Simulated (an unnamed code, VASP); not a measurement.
## ZrSeS: VASP beside the unnamed code

Aim: how closely do two programs agree when they are given the same cell, functional and k mesh? Of the first pair: The structure shown is the end of the unnamed-code relaxation below.

Program: the unnamed code. Level of theory: plane waves, with VASP 6.6.1 beside it; PBEsol. Results are calculated unless marked as measured.

### 1. Starting point

The cell holds 3 atoms: 1 Zr, 1 S and 1 Se. Cell: a = 3.759 Å, b = 3.704 Å, c = 30.000 Å, α = 90.0°, β = 90.0°, γ = 120.5°. Vacuum lies along c.

### 2. The unnamed code: relaxation, PBEsol

The unnamed code runs on its PAW soft_1 files.

This run makes the geometry at which the two programs are then compared.

File input.yaml:

```yaml
crystal:
  lattice:
    - [3.759040834, 0.0, 0.0]
    - [-1.879520417, 3.1915929962, 0.0]
    - [0.0, 0.0, 30.0]
  atoms:
    - { symbol: Zr, position: [-0.0002101117, -0.0004202234, 0.3349469954] }
    - { symbol: S, position: [0.3342237512, 0.6684475024, 0.3809593371] }
    - { symbol: Se, position: [0.6659863605, 0.3319727209, 0.2807603342] }
  periodic: [true, true, false]
kpoints:
  mp_grid: { grid: [12, 12, 1] }
hamiltonian:
  xc: pbesol
  pseudopotentials: { kind: paw, paw: { folder: soft_1 }, xc_functional: pbe }
scf:
  occupations: { method: gaussian, width: 0.02 }
output:
  forces: true
  stress: true
  eigenvalues: true
relax:
  adjacent_minimum: "off"
  f_tol: 0.001
  max_steps: 60
```

Command:

```bash
$ dft run input.yaml --threads 4 --pin off --max-ram 16384MiB --backend cpu --events-out ev --progress --plain --runs-dir out
```

Numbers of over 12 decimals in the logs are rounded to 6 here.

What it wrote:

```text
Warning: output.stress: scf.convergence.dr2_threshold = 1e-9 eV (the default of a walk held to its f_tol) is looser than the 3e-10 eV advised for a printed stress (1e-10 eV for each atom of the cell: 3). What an SCF threshold leaves in a stress goes as its square root, and in the free energy as the threshold itself, and one threshold admits the most on a small cell: [figures from the program's tests cut] Every solve  [...]
Engine: dft, aarch64-unknown-linux-gnu
Pseudopotentials: kind: paw
Pseudopotential: Zr, paw, valence charge 12, recommended cutoff 420 eV (normal), soft_1/Zr.paw
Pseudopotential: S, paw, valence charge 6, recommended cutoff 420 eV (normal), soft_1/S.paw
Pseudopotential: Se, paw, valence charge 16, recommended cutoff 420 eV (normal), soft_1/Se.paw
Functional definition: PBEsol
  exchange = pbesol_x
  correlation = pbesol_c
Crystal: 3 atoms, lattice volume = 359.920 Å³
Basis set: ecut = 420 eV, 7061 PW (Γ), exchange–correlation on 54×50×432 points (8 copies of the dense FFT grid, shifted against one another)
Bands: 21, of which v1, the nominal top of the filled ones, is band 17 counted from 1 (16 counted from 0)
Symmetry: 2 space group operations
Space group: Cm (ITA 8), of the structure as read, at distance tolerance 7.1e-5 Å
k-points: 43 of 144 (time reversal used)
Non-local potential: Zr, projectors of the file, l = 0: 3, l = 1: 2, l = 2: 2, l = 3: 1
Non-local potential: S, projectors of the file, l = 0: 2, l = 1: 2, l = 2: 1
Non-local potential: Se, projectors of the file, l = 0: 2, l = 1: 2, l = 2: 3, l = 3: 1
PAW form: soft (Blöchl's): semilocal exchange-correlation on the pseudo side does not see the compensation charge
PAW frozen core: Zr, regenerated for the run's functional, and the local potential with it (the file was generated under x = pbe(κ = 0.804, μ = 0.219515), c = pbe(β = 0.066725))
PAW frozen core: S, regenerated for the run's functional, and the local potential with it (the file was generated under x = pbe(κ = 0.804, μ = 0.219515), c = pbe(β = 0.066725))
PAW frozen core: Se, regenerated for the run's functional, and the local potential with it (the file was generated under x = pbe(κ = 0.804, μ = 0.219515), c = pbe(β = 0.066725))
PAW one-centre angular grid: Zr, 590 points (default); XC on 64 Gauss nodes
PAW one-centre angular grid: S, 110 points (default); XC on 64 Gauss nodes
PAW one-centre angular grid: Se, 590 points (default); XC on 64 Gauss nodes
Initial density: superposition of atomic densities (neutral atoms: chi_scale 0, normalization atom)
Initial wavefunctions: pseudopotential atomic-orbital guess
Functional: x = pbesol(κ = 0.804, μ = 0.123457), c = pbesol(β = 0.046)
SCF iter   1: F=—  HF=-10442.754370 eV  |F-HF|=—  |Δ(HF+E_count)|=         —  Δρ=1.93e-2  dr2=2.13e0  ethr=3.10e-3  ⟨swp⟩=15.9  Hψ=7505  notcnv=0
preconditioner: auto → none  [insulator: Δε(μ)=1.285 eV  Ē_g=8.210 eV  σ=0.020 eV  W_gap=1.00  n_scr=16 (ndim 8)  ℏωp=7.8 eV  f_vac=0.765  D(μ)=0.00/eV (n_scr^D=0)  ε∞_Penn≈1.9]
SCF iter   2: F=—  HF=-10442.195829 eV  |F-HF|=—  |Δ(HF+E_count)|=   5.59e-1  Δρ=9.86e-3  dr2=5.57e-1  ethr=3.10e-3  ⟨swp⟩=4.3  Hψ=2491  notcnv=0
SCF iter   3: F=—  HF=-10442.145313 eV  |F-HF|=—  |Δ(HF+E_count)|=   5.05e-2  Δρ=5.81e-3  dr2=3.06e-1  ethr=1.64e-3  ⟨swp⟩=4.1  Hψ=1989  notcnv=0
SCF iter   4: F=—  HF=-10442.096111 eV  |F-HF|=—  |Δ(HF+E_count)|=   4.92e-2  Δρ=2.78e-3  dr2=2.96e-2  ethr=9.00e-4  ⟨swp⟩=2.9  Hψ=1587  notcnv=0
SCF iter   5: F=—  HF=-10442.091465 eV  |F-HF|=—  |Δ(HF+E_count)|=   4.65e-3  Δρ=8.04e-4  dr2=3.68e-3  ethr=8.71e-5  ⟨swp⟩=3.3  Hψ=1746  notcnv=0
SCF iter   6: F=—  HF=-10442.091347 eV  |F-HF|=—  |Δ(HF+E_count)|=   1.18e-4  Δρ=3.03e-4  dr2=2.69e-3  ethr=1.08e-5  ⟨swp⟩=3.3  Hψ=1839  notcnv=0
SCF iter   7: F=—  HF=-10442.091096 eV  |F-HF|=—  |Δ(HF+E_count)|=   2.51e-4  Δρ=1.43e-4  dr2=5.46e-5  ethr=7.90e-6  ⟨swp⟩=2.3  Hψ=1323  notcnv=0
[...]
SCF iter   4: F=—  HF=-10442.089746 eV  |F-HF|=—  |Δ(HF+E_count)|=   6.06e-6  Δρ=1.69e-4  dr2=3.76e-4  ethr=1.57e-6  ⟨swp⟩=3.1  Hψ=1532  notcnv=0
SCF iter   5: F=—  HF=-10442.089711 eV  |F-HF|=—  |Δ(HF+E_count)|=   3.50e-5  Δρ=8.24e-5  dr2=5.37e-5  ethr=1.11e-6  ⟨swp⟩=2.0  Hψ=1121  notcnv=0
SCF iter   6: F=—  HF=-10442.089706 eV  |F-HF|=—  |Δ(HF+E_count)|=   5.50e-6  Δρ=2.68e-5  dr2=5.38e-6  ethr=1.58e-7  ⟨swp⟩=2.4  Hψ=1328  notcnv=0
iter 7 did not close the SCF: its close was put off until two iterations running show no level that it waits for move by more than its bar (scf_convergence_deferred on its scf_iter line)
SCF iter   7: F=-10442.089706 eV  HF=-10442.089706 eV  |F-HF|=1.24e-8  |Δ(HF+E_count)|=   1.46e-7  Δρ=5.74e-6  dr2=4.45e-8  ethr=1.63e-9  ⟨swp⟩=9.6  Hψ=6185  notcnv=0
iter 8 did not close the SCF: its close was put off until two iterations running show no level that it waits for move by more than its bar (scf_convergence_deferred on its scf_iter line)
SCF iter   8: F=-10442.089706 eV  HF=-10442.089706 eV  |F-HF|=2.59e-9  |Δ(HF+E_count)|=   1.95e-8  Δρ=1.19e-6  dr2=4.45e-9  ethr=1.31e-10  ⟨swp⟩=3.1  Hψ=3204  notcnv=0
SCF iter   9: F=-10442.089706 eV  HF=-10442.089706 eV  |F-HF|=6.55e-11  |Δ(HF+E_count)|=  1.46e-10  Δρ=3.15e-7  dr2=1.59e-10  ethr=1.31e-11  ⟨swp⟩=2.4  Hψ=2760  notcnv=0
SCF 2 converged in 9 iterations: F = -10442.089706 eV  dr2 = 1.59e-10
relax step   2: F+E_penalty+E_count = -10442.08970569 eV  Δ(F+E_penalty+E_count) = +1.450e-3 eV  max|allowed force component| = 1.886e-1 eV/Å  Δτ_max = 0.0259 Å  (9 SCF iters, dr2 threshold 5.55e-7 eV, rejected (line search))
[...]
relax step   3: F+E_penalty+E_count = -10442.09210038 eV  Δ(F+E_penalty+E_count) = -9.443e-4 eV  max|allowed force component| = 9.121e-3 eV/Å  Δτ_max = 0.0099 Å  (7 SCF iters, dr2 threshold 1.00e-7 eV, accepted)
[...]
relax step   4: F+E_penalty+E_count = -10442.09210930 eV  Δ(F+E_penalty+E_count) = -8.918e-6 eV  max|allowed force component| = 5.745e-3 eV/Å  Δτ_max = 0.0009 Å  (6 SCF iters, dr2 threshold 5.20e-9 eV, accepted)
[...]
relax step   5: F+E_penalty+E_count = -10442.09211478 eV  Δ(F+E_penalty+E_count) = -5.480e-6 eV  max|allowed force component| = 2.129e-4 eV/Å  Δτ_max = 0.0012 Å  (7 SCF iters, dr2 threshold 2.06e-9 eV, accepted)
[...]
relax step   6: F+E_penalty+E_count = -10442.09211478 eV  Δ(F+E_penalty+E_count) = -3.220e-10 eV  max|allowed force component| = 2.150e-4 eV/Å  Δτ_max = 0.0000 Å  (3 SCF iters, accepted)
SCF converged after 3 iterations
Free energy (F): -10442.092115 eV
Harris-Foulkes:  -10442.092115 eV  (|F-HF|=4.27e-10)
Internal energy: -10442.092115 eV  (E = F + TS)
E sigma→0 (E₀):  -10442.092115 eV
Fermi energy:    -5.496538 eV
--- Per-component energies (eV) ---
  E_band       = -1004.556654
  E_kinetic    = 531.705456
  E_local      = -56485.017943  (includes V_loc(G=0)·N_el)
  E_nonlocal   = -243.758222
  E_hartree    = 27920.844101
  E_xc         = -326.442902
  E_vxc        = -355.427119  (∫ρ·V_xc dr)
  E_paw        = -5587.912351  (= ΣΔE_a)
  E_vpaw       = -293.748122  (= ΣTr[D̂ρ^β])
  E_aug_tail   = -0.000398  (compensation charges beyond the density's cutoff)
  E_ewald      = 23747.254021
  E_core_change = 1.236122  (= ΣΔE_core)
  E_smearing   = -0.000000  (= −TS)
  E_closure    = 0.000000  (closes the sum)
  Σ components = -10442.092115   (vs F -10442.092115, Δ=0.00e0)
--- Forces (eV/Å), atoms counted from 1 ---
  atom   1  Zr     0.00000000    -0.00012016    -0.00010234
  atom   2  S      0.00000000     0.00021519     0.00010157
  atom   3  Se     0.00000000    -0.00009460     0.00000795
  max |Σ_I F_I| component: 7.18e-6 eV/Å
--- 2D stress c σ (N/m, compression-positive) ---
       -1.369400       0.000000       0.000000
        0.000000      -0.290219       0.000000
        0.000000       0.000000       0.000000
  P = ½ c Tr σ = -0.8298 N/m
--- Band table (eV; the first three rows and the last of 43) ---
  k-point 0: bands = [... 13 lower, -8.7367, -7.0006, -5.9209, -5.8141, -4.7185, -4.5799, -3.7844, -1.0312]
  k-point 1: bands = [... 13 lower, -8.8130, -6.8422, -6.3465, -6.1802, -4.5112, -4.4224, -3.6485, -1.4470]
  k-point 2: bands = [... 13 lower, -8.7228, -7.4081, -6.5923, -6.5363, -4.5988, -3.9184, -3.3878, -1.8643]
  k-point 42: bands = [... 13 lower, -8.7253, -8.2402, -8.0122, -7.2401, -4.0830, -3.5046, -3.0120, -1.5861]
--- Relaxed structure (6 steps of the walk, 5 accepted, 0 SCFs on fresh bases) ---
  F+E_penalty+E_count = -10442.09211478 eV   max|allowed force component| = 2.150e-4 eV/Å
  cell:  # Å, volume = 359.9199 Å³
    - [3.759040834, 0.0, 0.0]
    - [-1.879520417, 3.1915929962, 0.0]
    - [0.0, 0.0, 30.0]
  atoms:
    - { symbol: Zr, position: [-0.000440814, -0.000881629, 0.334968] }
    - { symbol: S, position: [0.335097, 0.670193, 0.380658] }
    - { symbol: Se, position: [0.665344, 0.330688, 0.281041] }
```

The job ended after 55 s (4 threads of Arm Neoverse V1, shared host; peak memory 0.81 GiB).

### 3. VASP: single point, PBEsol, relaxed atoms in a fixed cell, pair 1

The same cell, functional, mesh and smearing now go to VASP, with its own data sets.

Lines of VASP's logs that name or quote its potential files are left out.

File INCAR:

```
SYSTEM = ZrSeS
PREC = Accurate
ENCUT = 400
EDIFF = 1E-06
NELM = 120
ISMEAR = 0
SIGMA = 0.02
LREAL = .FALSE.
ALGO = Normal
GGA = PS
NBANDS = 18
LASPH = .TRUE.
LORBIT = 11
LWAVE = .FALSE.
LCHARG = .FALSE.
ISIF = 2
LDIPOL = .TRUE.
IDIPOL = 3
DIPOL = 0.5 0.5 0.332
LVHAR = .TRUE.
GGA_COMPAT = .FALSE.
EFERMI = MIDGAP
NELMDL = -8
KPAR = 2
```

File POSCAR:

```
ZrSeS
1.0
    3.7590408340      0.0000000000      0.0000000000
   -1.8795204170      3.1915929962      0.0000000000
    0.0000000000      0.0000000000     30.0000000000
Zr S Se
1 1 1
Direct
    0.9995591857      0.9991183714      0.3349675011
    0.3350966402      0.6701932803      0.3806583449
    0.6653441742      0.3306883483      0.2810408207
```

File KPOINTS:

```
Automatic mesh
0
Gamma
12 12 1
0 0 0
```

The projector-augmented-wave data sets are Zr_sv, S and Se (PBE family, release 64).

Command:

```bash
$ mpirun -np 2 vasp_std
```

What it wrote:

```text
[banner, memory and clock lines left out]
running    2 mpi-ranks, on    1 nodes
 distrk:  each k-point on    1 cores,    2 groups
 distr:  one band on    1 cores,    1 groups

 POSCAR found type information on POSCAR ZrS Se
 POSCAR found :  3 types and       3 ions
|                                                                             |
|               ----> ADVICE to this user running VASP <----                  |
|                                                                             |
|     You enforced a specific xc type in the INCAR file but a different       |
|     [... a line on the potential file left out ...]
|     I HOPE YOU KNOW WHAT YOU ARE DOING!                                     |
|                                                                             |

 LDA part: xc-table for (Slater+PW92), standard interpolation
 POSCAR, INCAR and KPOINTS ok, starting setup
 FFT: planning ... GRIDC
 FFT: planning ... GRID_SOFT
 FFT: planning ... GRID
 WAVECAR not read
 entering main loop
       N       E                     dE             d eps       ncg     rms          rms(c)
DAV:   1     0.141482854696E+03    0.14148E+03   -0.91044E+03  2084   0.786E+02
DAV:   2    -0.472013018683E+01   -0.14620E+03   -0.14256E+03  2142   0.193E+02
DAV:   3    -0.229684188203E+02   -0.18248E+02   -0.18209E+02  2856   0.618E+01
DAV:   4    -0.234575226798E+02   -0.48910E+00   -0.48828E+00  2230   0.933E+00
DAV:   5    -0.234762357039E+02   -0.18713E-01   -0.18706E-01  2552   0.161E+00
DAV:   6    -0.234765074099E+02   -0.27171E-03   -0.27167E-03  2222   0.218E-01
DAV:   7    -0.234765159564E+02   -0.85464E-05   -0.85461E-05  2536   0.322E-02
DAV:   8    -0.234765161155E+02   -0.15911E-06   -0.15910E-06  2062   0.499E-03    0.152E+01
DAV:   9    -0.217199176098E+02    0.17566E+01   -0.58899E+00  1694   0.135E+01    0.671E+00
DAV:  10    -0.216347858065E+02    0.85132E-01   -0.61563E-01  2304   0.421E+00    0.247E+00
DAV:  11    -0.216323452255E+02    0.24406E-02   -0.73253E-02  2112   0.163E+00    0.650E-01
DAV:  12    -0.216305253238E+02    0.18199E-02   -0.84674E-03  2036   0.654E-01    0.282E-01
DAV:  13    -0.216299441886E+02    0.58114E-03   -0.13352E-03  2176   0.233E-01    0.109E-01
DAV:  14    -0.216297252153E+02    0.21897E-03   -0.20052E-04  2232   0.750E-02    0.418E-02
[...]
DAV:  20    -0.216302265831E+02   -0.33294E-04   -0.65976E-07  1732   0.317E-03    0.134E-03
DAV:  21    -0.216302476763E+02   -0.21093E-04   -0.25091E-06  1836   0.402E-03    0.158E-03
DAV:  22    -0.216302627107E+02   -0.15034E-04   -0.33616E-07  1566   0.185E-03    0.384E-04
DAV:  23    -0.216302736926E+02   -0.10982E-04   -0.34180E-07  1566   0.149E-03    0.579E-04
DAV:  24    -0.216302790991E+02   -0.54065E-05   -0.16075E-07  1562   0.985E-04    0.276E-04
DAV:  25    -0.216302812829E+02   -0.21838E-05   -0.41314E-08  1492   0.540E-04    0.142E-04
DAV:  26    -0.216302828004E+02   -0.15175E-05   -0.28245E-08  1410   0.448E-04    0.251E-04
DAV:  27    -0.216302832851E+02   -0.48468E-06   -0.39369E-09  1352   0.233E-04
   1 F= -.21630283E+02 E0= -.21630283E+02  d E =-.333242-112
```

OUTCAR, selected parts (step 3):

```text
ion  position               nearest neighbor table
   1  1.000  0.999  0.335-   2 2.54   2 2.55   2 2.55   3 2.68   3 2.70   3 2.70
   2  0.335  0.670  0.381-   1 2.54   1 2.55   1 2.55
   3  0.665  0.331  0.281-   1 2.68   1 2.70   1 2.70

  LATTYP: Found a base centered orthorhombic cell.
 ALAT       =     3.7590408340
 B/A-ratio  =     1.6980890270
 C/A-ratio  =     7.9807592747

 Subroutine GETGRP returns: Found  2 space group operations
 (whereof  2 operations were pure point group operations)

The static configuration has the point symmetry C_1h.

 Found     43 irreducible k-points:

   k-points           NKPTS =     43   k-points in BZ     NKDIM =     43   number of bands    NBANDS=     18

   dimension x,y,z NGX =    28 NGY =   24 NGZ =  196
   dimension x,y,z NGXF=    56 NGYF=   48 NGZF=  392

   ENCUT  =  400.0 eV  29.40 Ry    5.42 a.u.   6.13  6.04 48.92*2*pi/ulx,y,z

   NELECT =      24.0000    total number of electrons

 k-points in reciprocal lattice and weights: Automatic mesh
   0.00000000  0.00000000  0.00000000       0.007
   0.08333333  0.00000000  0.00000000       0.028
   0.16666667  0.00000000  0.00000000       0.028
   0.25000000  0.00000000  0.00000000       0.028
   0.33333333  0.00000000  0.00000000       0.028
   0.41666667 -0.00000000  0.00000000       0.028
   0.50000000  0.00000000  0.00000000       0.014
   0.00000000  0.08333333  0.00000000       0.014
   0.08333333  0.08333333  0.00000000       0.028
[...]
0.16666667  0.41666667  0.00000000       0.014
   0.00000000  0.50000000  0.00000000       0.007

 dipolmoment           0.000000      0.000000     -0.005345 electrons x Angstroem

 average (electrostatic) potential at core
       1 -87.6785       2 -94.6662       3 -60.9019

 E-fermi :  -3.4216

 k-point     1 :       0.0000    0.0000    0.0000
  band No.  band energies     occupation
    ...
      8      -6.7764      2.00000
      9      -6.6623      2.00000
     10      -4.9246      2.00000
     11      -3.8452      2.00000
     12      -3.7383      2.00000
     13      -2.6423      0.00000
     14      -2.5037      0.00000
     15      -1.7100      0.00000
     16       1.0534      0.00000
     17       1.0661      0.00000
    ...

 k-point     2 :       0.0833    0.0000    0.0000
  band No.  band energies     occupation
    ...
      8      -6.9071      2.00000
      9      -6.6471      2.00000
     10      -4.7845      2.00000
     11      -4.3549      2.00000
     12      -4.0038      2.00000
     13      -2.5174      0.00000
     14      -2.2538      0.00000
     15      -1.5660      0.00000
     16       0.6002      0.00000
     17       1.0251      0.00000
    ...

 k-point     3 :       0.1667    0.0000    0.0000
  band No.  band energies     occupation
    ...
      8      -7.1736      2.00000
      9      -6.5606      2.00000
     10      -5.4002      2.00000
     11      -4.4929      2.00000
     12      -4.3950      2.00000
     13      -2.5859      0.00000
     14      -1.7757      0.00000
     15      -1.2840      0.00000
     16       0.1716      0.00000
     17       0.9386      0.00000
    ...

  Total       -1.0088840     -0.1995416      0.0257536      0.0000000      0.0024799      0.0000000
  in kB       -4.4910305     -0.8882562      0.1146415      0.0000000      0.0110390      0.0000000
  external PRESSURE =      -1.7548817 kB  Pullay stress =       0.0000000 kB

  energy-cutoff  :      400.00
  volume of cell :      359.92
      direct lattice vectors                 reciprocal lattice vectors
     3.759040834  0.000000000  0.000000000     0.266025309  0.156661580  0.000000000
    -1.879520417  3.191592996  0.000000000     0.000000000  0.313323159  0.000000000
     0.000000000  0.000000000 30.000000000     0.000000000  0.000000000  0.033333333

 POSITION                                       TOTAL-FORCE (eV/Angst)
 -----------------------------------------------------------------------------------
      1.87952      3.18878     10.04903        -0.000000      0.000366      0.005200
      0.00000      2.13898     11.41975        -0.000000      0.000687      0.020452
      1.87952      1.05542      8.43122         0.000000     -0.001053     -0.025652
 -----------------------------------------------------------------------------------
    total drift:                               -0.000002     -0.000139     -0.000204

  FREE ENERGIE OF THE ION-ELECTRON SYSTEM (eV)
  ---------------------------------------------------
  free  energy   TOTEN  =       -21.6302832851 eV

  energy  without entropy=      -21.6302832851  energy(sigma->0) =      -21.63028329

 vacuum level on the upper side and lower side of the slab         2.029         2.109

 total charge
# of ion       s       p       d       tot
------------------------------------------
    1        2.174   6.014   1.470   9.659
    2        1.337   2.403   0.000   3.739
    3        1.465   2.391   0.028   3.883
--------------------------------------------------
tot          4.976  10.808   1.498  17.281

[... 3 further parts left out ...]
```

The run ends at a pressure of -0.18 GPa, with forces up to 0.026 eV/Å.

### 4. Side by side

Known differences besides the potentials themselves: the unnamed code cuts the interaction across the vacuum, VASP repeats the sheet with a dipole correction (LDIPOL); the data sets hold 34 valence electrons in the unnamed code (on its PAW soft_1 files) and 24 in VASP; the cutoff is 420 eV in the unnamed code and 400 eV in VASP; the unnamed code makes its cores anew for this functional, VASP keeps those of its PBE data sets. Total energies have different zeros and are not compared.

Compared:

```
              quantity  unnamed  VASP  difference
gap on the k mesh (eV)   0.635  0.633      +0.002
```

The largest component of a force difference here is 26 meV/Å. A gap on the mesh is an upper bound, since the band edges may lie between its points. Where the cell holds vacuum, a pressure given here is an average over it and none of the material.

### 5. The unnamed code: relaxation, PBEsol

This run makes the geometry at which the two programs are then compared.

The structure compared here is the end of the unnamed-code relaxation.

input.yaml, the sections that differ from step 2:

```yaml
crystal:
  lattice:
    - [3.7958941755, 0.0, 0.0]
    - [-1.8979470878, 3.1915929962, 0.0]
    - [0.0, 0.0, 30.0]
  atoms:
    - { symbol: Zr, position: [-0.0004408143, -0.0008816286, 0.3349675011] }
    - { symbol: S, position: [0.3350966401, 0.6701932803, 0.3806583449] }
    - { symbol: Se, position: [0.6653441741, 0.3306883483, 0.2810408207] }
  periodic: [true, true, false]
# kpoints, hamiltonian, scf, output, relax: as in step 2
```

Command:

```bash
$ dft run input.yaml --threads 4 --pin off --max-ram 16384MiB --backend cpu --events-out ev --progress --plain --runs-dir out
```

What it wrote:

```text
[...]
Crystal: 3 atoms, lattice volume = 363.448 Å³
Basis set: ecut = 420 eV, 7125 PW (Γ), exchange–correlation on 54×50×432 points (8 copies of the dense FFT grid, shifted against one another)
Bands: 21, of which v1, the nominal top of the filled ones, is band 17 counted from 1 (16 counted from 0)
Symmetry: 2 space group operations
[...]
F+E_penalty+E_count = -10442.07973624 eV   max|allowed force component| = 8.568e-4 eV/Å
  cell:  # Å, volume = 363.4485 Å³
    - [3.7958941755, 2.973356044014617e-11, 0.0]
    - [-1.897947087775, 3.191593, 0.0]
    - [0.0, 0.0, 30.0]
  atoms:
    - { symbol: Zr, position: [-0.000648412, -0.00129682, 0.334991] }
    - { symbol: S, position: [0.335944, 0.671888, 0.380355] }
    - { symbol: Se, position: [0.664705, 0.329409, 0.281321] }
[key lines of the parts left out:]
SCF converged after 4 iterations
Free energy (F): -10442.079736 eV
Fermi energy:    -5.494995 eV
P = ½ c Tr σ = -1.2133 N/m
```

The job ended after 53 s (4 threads of Arm Neoverse V1, shared host; peak memory 0.82 GiB).

(Part 1 of 2 ends here.)

[Lines on the potential files, build, host, timing and source positions are cut from VASP's logs without a mark.]

[Logs are printed without paths, hosts, clocks, repeated set-up lines and the standing remarks that a program may print on its own settings, such as how far it seeks lower states.]

[Hosts, paths, dates, database ids (printed as entryN), source tags and the programs' standing remarks are cut or masked in the printed files.]

[VASP runs that did not converge can be left out without a line of their own.]
